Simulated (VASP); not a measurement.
Level of theory: r2SCAN meta-GGA, VASP's PBE PAW potentials (set 64) (plane waves; VASP).

Input for VASP

**INCAR**
```
SYSTEM = Li2S
PREC = Accurate
ENCUT = 600
EDIFF = 1E-7
NELM = 100
ALGO = Normal
LREAL = .FALSE.
LASPH = .TRUE.
ISMEAR = 0
SIGMA = 0.05
METAGGA = R2SCAN
LMIXTAU = .TRUE.
LWAVE = .FALSE.
LCHARG = .FALSE.
ISIF = 2
IBRION = 2
NSW = 30
EDIFFG = -0.01
```

File KPOINTS:
```
K-points
0
G
  6 6 6
0 0 0
```

File POSCAR:
```
Li2S
1.0
  0.0000000000   2.7989594908   2.8415832394
  2.7989594908   0.0000000000   2.8415832394
  2.7989594908   2.7989594908   0.0000000000
Li S
2 1
Cart
  1.3994797454   1.3994797454   1.4207916197
  4.1984392362   4.1984392362   4.2623748591
  0.0000000000   0.0000000000   0.0000000000
```

POTCAR, in this order: Li_sv S (PBE.64 set). Program: vasp_std.

Output of the run:

File OUTCAR:
```
 ion  position               nearest neighbor table
   1  0.250  0.250  0.250-   3 2.44   3 2.44   3 2.44   3 2.44
   2  0.750  0.750  0.750-   3 2.44   3 2.44   3 2.44   3 2.44
   3  0.000  0.000  0.000-   2 2.44   2 2.44   1 2.44   2 2.44   1 2.44   1 2.44   2 2.44   1 2.44
  LATTYP: Found a body centered tetragonal cell.
 ALAT       =     3.9583264724
 C/A-ratio  =     1.4357498095
 Subroutine PRICEL returns:
 Original cell was already a primitive cell.
 Subroutine GETGRP returns: Found 16 space group operations
The static configuration has the point symmetry D_4h.
The dynamic configuration has the point symmetry D_4h.
 Subroutine INISYM returns: Found 16 space group operations
 Subroutine IBZKPT returns following result:
 Found     30 irreducible k-points:

 Following reciprocal coordinates:
            Coordinates               Weight
  0.000000  0.000000  0.000000      1.000000
  0.166667  0.000000  0.000000      8.000000
  0.333333 -0.000000  0.000000      8.000000
  0.500000 -0.000000  0.000000      4.000000
  0.166667  0.166667  0.000000      2.000000
  0.333333  0.166667  0.000000      8.000000
  0.500000  0.166667  0.000000      8.000000
 -0.333333  0.166667  0.000000      8.000000
 -0.166667  0.166667  0.000000      4.000000
  0.333333  0.333333  0.000000      2.000000
  0.500000  0.333333  0.000000      8.000000
 -0.333333  0.333333  0.000000      4.000000
  0.500000  0.500000  0.000000      1.000000
  0.166667  0.000000  0.166667      4.000000
  0.333333 -0.000000  0.166667     16.000000
  0.500000 -0.000000  0.166667     16.000000
 -0.333333  0.000000  0.166667     16.000000
 -0.166667  0.000000  0.166667      8.000000
  0.500000  0.333333  0.166667      8.000000
 -0.333333  0.333333  0.166667     16.000000
 -0.166667  0.333333  0.166667      8.000000
 -0.333333  0.500000  0.166667      4.000000
...
```

**OSZICAR**
```
       N       E                     dE             d eps       ncg     rms          rms(c)
DAV:   1     0.405161729599E+02    0.40516E+02   -0.63511E+03   600   0.133E+03
DAV:   2    -0.123344556091E+02   -0.52851E+02   -0.50294E+02   724   0.230E+02
DAV:   3    -0.191826009538E+02   -0.68481E+01   -0.68301E+01  1112   0.637E+01
DAV:   4    -0.194172757426E+02   -0.23467E+00   -0.23449E+00   898   0.149E+01
DAV:   5    -0.194236447566E+02   -0.63690E-02   -0.63673E-02   930   0.181E+00    0.414E+00
DAV:   6    -0.172713803652E+02    0.21523E+01   -0.82799E-01   884   0.778E+00    0.429E+00
DAV:   7    -0.171715691505E+02    0.99811E-01   -0.29845E-01   638   0.653E+00    0.154E+00
DAV:   8    -0.181376528254E+02   -0.96608E+00   -0.45565E-01   714   0.586E+00    0.117E+00
DAV:   9    -0.173157622648E+02    0.82189E+00   -0.19280E-01   634   0.547E+00    0.673E-01
DAV:  10    -0.170640371593E+02    0.25173E+00   -0.16820E-01   712   0.572E+00    0.177E-01
DAV:  11    -0.170600082263E+02    0.40289E-02   -0.43958E-03   768   0.102E+00    0.187E-01
DAV:  12    -0.173616064737E+02   -0.30160E+00   -0.10766E-01   604   0.514E+00    0.304E-01
DAV:  13    -0.173576755736E+02    0.39309E-02   -0.16728E-02   608   0.190E+00    0.412E-01
DAV:  14    -0.173284880539E+02    0.29188E-01   -0.82187E-03   608   0.139E+00    0.518E-01
DAV:  15    -0.173374844033E+02   -0.89963E-02   -0.83627E-03   610   0.118E+00    0.898E-02
DAV:  16    -0.173681994406E+02   -0.30715E-01   -0.15595E-02   604   0.185E+00    0.522E-01
DAV:  17    -0.173744980150E+02   -0.62986E-02   -0.36830E-03   614   0.904E-01    0.396E-01
DAV:  18    -0.173745684005E+02   -0.70386E-04   -0.33906E-03   664   0.764E-01    0.559E-02
DAV:  19    -0.173749081234E+02   -0.33972E-03   -0.27804E-04   656   0.245E-01    0.388E-02
DAV:  20    -0.173749894078E+02   -0.81284E-04   -0.79131E-05   722   0.138E-01    0.719E-03
DAV:  21    -0.173749976744E+02   -0.82666E-05   -0.17924E-05   748   0.692E-02    0.137E-02
DAV:  22    -0.173750121448E+02   -0.14470E-04   -0.42158E-06   764   0.318E-02    0.537E-03
DAV:  23    -0.173750188069E+02   -0.66621E-05   -0.28263E-06   626   0.257E-02    0.140E-03
DAV:  24    -0.173750197858E+02   -0.97889E-06   -0.51655E-07   826   0.956E-03    0.150E-03
DAV:  25    -0.173750200041E+02   -0.21832E-06   -0.89287E-08   608   0.494E-03    0.357E-04
DAV:  26    -0.173750196316E+02    0.37246E-06   -0.20363E-08   342   0.261E-03    0.834E-04
DAV:  27    -0.173750199677E+02   -0.33601E-06   -0.10853E-08   326   0.161E-03    0.540E-04
DAV:  28    -0.173750201222E+02   -0.15456E-06   -0.61168E-09   330   0.974E-04    0.209E-04
DAV:  29    -0.173750202420E+02   -0.11977E-06   -0.21140E-09   324   0.475E-04    0.766E-05
DAV:  30    -0.173750202655E+02   -0.23498E-07   -0.84446E-10   330   0.325E-04
   1 F= -.17375020E+02 E0= -.17375020E+02  d E =-.173750E+02
```

File OUTCAR:
```
------------------------ aborting loop because EDIFF is reached ----------------------------------------
  FORCE on cell =-STRESS in cart. coord.  units (eV):
  Direction    XX          YY          ZZ          XY          YZ          ZX
  --------------------------------------------------------------------------------------
  Total        0.4952119      0.4952119      0.1941671      0.0000000      0.0000000      0.0000000
  in kB       17.8204244     17.8204244      6.9871900      0.0000000      0.0000000      0.0000000
  external PRESSURE =      14.2093463 kB  Pullay stress =       0.0000000 kB
  volume of cell :       44.52
      direct lattice vectors                 reciprocal lattice vectors
     0.000000000  2.798959491  2.841583239    -0.178637812  0.178637812  0.175958245
     2.798959491  0.000000000  2.841583239     0.178637812 -0.178637812  0.175958245
     2.798959491  2.798959491  0.000000000     0.178637812  0.178637812 -0.175958245
 POSITION                                       TOTAL-FORCE (eV/Angst)
 -----------------------------------------------------------------------------------
      1.39948      1.39948      1.42079         0.000000      0.000000      0.000000
      4.19844      4.19844      4.26237        -0.000000     -0.000000     -0.000000
      0.00000      0.00000      0.00000         0.000000      0.000000      0.000000
 -----------------------------------------------------------------------------------
    total drift:                                0.000000     -0.000000      0.000000
  FREE ENERGIE OF THE ION-ELECTRON SYSTEM (eV)
  ---------------------------------------------------
  free  energy   TOTEN  =       -17.3750202655 eV

  energy  without entropy=      -17.3750202655  energy(sigma->0) =      -17.37502027

 reached required accuracy - stopping structural energy minimisation
```
(Selected blocks of OUTCAR.)

**OUTCAR**
```
 val. band max:        1.4450676995   @ k =   0.0000   0.0000   0.0000

 cond. band min:       5.2377127955   @ k =   0.5000   0.0000   0.5000


 Fermi energy:         1.8281678754

 k-point     1 :       0.0000    0.0000    0.0000
  band No.  band energies     occupation
      1     -44.1173      2.00000
      2     -44.0692      2.00000
      3     -10.1531      2.00000
      4       1.3914      2.00000
      5       1.4450      2.00000
      6       1.4451      2.00000
      7       6.6686      0.00000
      8       8.3332      0.00000
      9       8.3335      0.00000
     10       8.3872      0.00000

 k-point     2 :       0.1667    0.0000    0.0000
  band No.  band energies     occupation
      1     -44.1139      2.00000
      2     -44.0723      2.00000
      3     -10.0475      2.00000
      4       0.4559      2.00000
      5       1.2479      2.00000
      6       1.2985      2.00000
      7       7.3107      0.00000
      8       8.7434      0.00000
      9       8.7454      0.00000
     10       9.0551      0.00000

 k-point     3 :       0.3333   -0.0000    0.0000
  band No.  band energies     occupation
      1     -44.1045      2.00000
      2     -44.0806      2.00000
      3      -9.8145      2.00000
      4      -0.9763      2.00000
      5       0.9692      2.00000
      6       1.0457      2.00000
      7       8.1471      0.00000
      8       8.8050      0.00000
      9       8.9042      0.00000
     10      10.2897      0.00000

 k-point     4 :       0.5000   -0.0000    0.0000
  band No.  band energies     occupation
      1     -44.0924      2.00000
      2     -44.0923      2.00000
      3      -9.6845      2.00000
      4      -1.5758      2.00000
      5       0.8470      2.00000
      6       0.9349      2.00000
      7       8.4769      0.00000
      8       8.6689      0.00000
      9       8.6997      0.00000
     10      10.7413      0.00000

 k-point     5 :       0.1667    0.1667    0.0000
...
```

The compound is Li2S in the antifluorite structure. This cell was strained or had an atom moved on purpose.
